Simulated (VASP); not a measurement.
These are PBEsol GGA, VASP's PBE PAW potentials (set 64) (plane waves; VASP) values and carry that method's errors.

Input for VASP

### KPOINTS
```
Automatic
0
Gamma
  11 11 11
```

INCAR:
```
# general
SYSTEM =Cu3Au
PREC   =Normal
ENCUT  =400
LREAL  =.FALSE.
LASPH  =.TRUE.

# electronic loop
EDIFF  =1E-5
NELM   =100
NELMIN =4
ALGO   =Fast
LMAXMIX=6

# smearing
ISMEAR =1
SIGMA  =0.1

# functional
GGA    =PS

# ions
IBRION =2
NSW    =20
ISIF   =2
EDIFFG =-0.03

# output
LWAVE  =.FALSE.
LCHARG =.FALSE.
```

**POSCAR**
```
Cu3Au
1.0
  3.7161498225   0.0000000000   0.0000000000
  0.0000000000   3.7161498225   0.0000000000
  0.0000000000   0.0000000000   3.7161498225
Cu Au
3 1
Cart
  0.0000000000   1.8580749112   1.8580749112
  1.8580749112   0.0000000000   1.8580749112
  1.8580749112   1.8580749112   0.0000000000
  0.0000000000   0.0000000000   0.0000000000
```

POTCAR, in this order: Cu Au (PBE.64 set). Program: vasp_std.

The run wrote:

File OUTCAR:
```
 ion  position               nearest neighbor table
   1  0.000  0.500  0.500-   2 2.63   3 2.63   4 2.63   3 2.63   4 2.63   2 2.63   4 2.63   4 2.63
                             2 2.63   3 2.63   3 2.63   2 2.63
   2  0.500  0.000  0.500-   1 2.63   3 2.63   4 2.63   3 2.63   4 2.63   1 2.63   3 2.63   3 2.63
                             1 2.63   4 2.63   4 2.63   1 2.63
   3  0.500  0.500  0.000-   1 2.63   2 2.63   4 2.63   1 2.63   2 2.63   2 2.63   4 2.63   2 2.63
                             1 2.63   4 2.63   1 2.63   4 2.63
   4  0.000  0.000  0.000-   1 2.63   2 2.63   3 2.63   1 2.63   2 2.63   1 2.63   3 2.63   1 2.63
                             2 2.63   3 2.63   2 2.63   3 2.63
  LATTYP: Found a simple cubic cell.
 ALAT       =     3.7161498225
 Subroutine PRICEL returns:
 Original cell was already a primitive cell.
 Subroutine GETGRP returns: Found 48 space group operations
The static configuration has the point symmetry O_h .
The dynamic configuration has the point symmetry O_h .
 Subroutine INISYM returns: Found 48 space group operations
 Subroutine IBZKPT returns following result:
 Found     56 irreducible k-points:

 Following reciprocal coordinates:
            Coordinates               Weight
  0.000000  0.000000  0.000000      1.000000
  0.090909  0.000000  0.000000      6.000000
  0.181818  0.000000  0.000000      6.000000
  0.272727  0.000000  0.000000      6.000000
  0.363636  0.000000  0.000000      6.000000
  0.454545  0.000000  0.000000      6.000000
  0.090909  0.090909  0.000000     12.000000
  0.181818  0.090909  0.000000     24.000000
  0.272727  0.090909  0.000000     24.000000
  0.363636  0.090909  0.000000     24.000000
  0.454545  0.090909  0.000000     24.000000
  0.181818  0.181818  0.000000     12.000000
  0.272727  0.181818  0.000000     24.000000
  0.363636  0.181818  0.000000     24.000000
  0.454545  0.181818  0.000000     24.000000
  0.272727  0.272727  0.000000     12.000000
  0.363636  0.272727  0.000000     24.000000
  0.454545  0.272727  0.000000     24.000000
...
```

File OSZICAR:
```
       N       E                     dE             d eps       ncg     rms          rms(c)
DAV:   1     0.327113766121E+03    0.32711E+03   -0.17320E+04  3064   0.226E+03
DAV:   2     0.100360592267E+02   -0.31708E+03   -0.30841E+03  2920   0.411E+02
DAV:   3    -0.193953190334E+02   -0.29431E+02   -0.28281E+02  3746   0.163E+02
DAV:   4    -0.202973384767E+02   -0.90202E+00   -0.89663E+00  4070   0.312E+01
DAV:   5    -0.203071703722E+02   -0.98319E-02   -0.98202E-02  4268   0.279E+00    0.174E+01
RMM:   6    -0.182102138442E+02    0.20970E+01   -0.30162E+01  2925   0.897E+01    0.847E+00
RMM:   7    -0.170966832765E+02    0.11135E+01   -0.92960E+00  3076   0.473E+01    0.455E+00
RMM:   8    -0.170636425237E+02    0.33041E-01   -0.62737E-01  3115   0.622E+00    0.280E+00
RMM:   9    -0.170858080115E+02   -0.22165E-01   -0.36661E-01  3088   0.891E+00    0.136E+00
RMM:  10    -0.170458677595E+02    0.39940E-01   -0.17855E-01  2970   0.581E+00    0.376E-01
RMM:  11    -0.170524444586E+02   -0.65767E-02   -0.61041E-02  3129   0.167E+00    0.543E-01
RMM:  12    -0.170523725908E+02    0.71868E-04   -0.51365E-03  3139   0.746E-01    0.460E-01
RMM:  13    -0.170534800861E+02   -0.11075E-02   -0.28948E-03  3451   0.341E-01    0.591E-01
RMM:  14    -0.170506766806E+02    0.28034E-02   -0.86651E-03  3609   0.105E+00    0.118E-01
RMM:  15    -0.170506527467E+02    0.23934E-04   -0.45993E-04  3101   0.168E-01    0.632E-02
RMM:  16    -0.170506174816E+02    0.35265E-04   -0.16798E-04  2808   0.147E-01    0.606E-02
RMM:  17    -0.170506187315E+02   -0.12499E-05   -0.56966E-05  2295   0.572E-02
   1 F= -.17050619E+02 E0= -.17050506E+02  d E =-.170506E+02
```

File OUTCAR:
```
------------------------ aborting loop because EDIFF is reached ----------------------------------------
  FORCE on cell =-STRESS in cart. coord.  units (eV):
  Direction    XX          YY          ZZ          XY          YZ          ZX
  --------------------------------------------------------------------------------------
  Total       -0.3303244     -0.3303244     -0.3303244     -0.0000000     -0.0000000      0.0000000
  in kB      -10.3126825    -10.3126825    -10.3126825     -0.0000000     -0.0000000      0.0000000
  external PRESSURE =     -10.3126825 kB  Pullay stress =       0.0000000 kB
  volume of cell :       51.32
      direct lattice vectors                 reciprocal lattice vectors
     3.716149822  0.000000000  0.000000000     0.269095717  0.000000000  0.000000000
     0.000000000  3.716149822  0.000000000     0.000000000  0.269095717  0.000000000
     0.000000000  0.000000000  3.716149822     0.000000000  0.000000000  0.269095717
  FREE ENERGIE OF THE ION-ELECTRON SYSTEM (eV)
  ---------------------------------------------------
  free  energy   TOTEN  =       -17.0506187315 eV

  energy  without entropy=      -17.0502802401  energy(sigma->0) =      -17.05050590

 reached required accuracy - stopping structural energy minimisation
```
(Selected blocks of OUTCAR.)

OUTCAR:
```
 val. band max:        8.4166903076   @ k =   0.3636   0.3636   0.2727

 cond. band min:       8.4763021534   @ k =   0.3636   0.3636   0.0000


 Fermi energy:         8.4608298121

 k-point     1 :       0.0000    0.0000    0.0000
  band No.  band energies     occupation
      1      -1.4707      2.00000
      2       1.8500      2.00000
      3       1.8500      2.00000
      4       2.7096      2.00000
      5       2.7096      2.00000
      6       2.7096      2.00000
      7       3.7303      2.00000
      8       5.2374      2.00000
      9       5.2374      2.00000
     10       5.2374      2.00000
     11       6.1396      2.00000
     12       6.1396      2.00000
     13       6.7471      2.00000
     14       6.7949      2.00000
     15       6.7949      2.00000
     16       6.8922      2.00000
     17       6.8922      2.00000
     18       6.8922      2.00000
     19       7.0562      2.00000
     20       7.0562      2.00000
     21       7.0562      2.00000
     22       9.6230     -0.00000
     23       9.6230     -0.00000
     24       9.6230     -0.00000
     25      14.5645      0.00000
     26      16.1754      0.00000

 k-point     2 :       0.0909    0.0000    0.0000
  band No.  band energies     occupation
      1      -1.3690      2.00000
      2       1.8890      2.00000
      3       1.9004      2.00000
      4       2.7311      2.00000
      5       2.7351      2.00000
      6       2.7351      2.00000
      7       3.7554      2.00000
      8       5.2092      2.00000
      9       5.2581      2.00000
     10       5.2581      2.00000
     11       6.1048      2.00000
     12       6.1521      2.00000
     13       6.7174      2.00000
     14       6.7403      2.00000
     15       6.7403      2.00000
     16       6.7497      2.00000
     17       6.7704      2.00000
     18       6.8923      2.00000
     19       6.9279      2.00000
     20       6.9279      2.00000
     21       7.0560      2.00000
     22       9.0449     -0.00000
...
```

Unless said otherwise, spin-orbit coupling is left out, though it shifts the bands of the heavy elements here.

The compound is Cu3Au in the L1_2 structure. It was relaxed first.
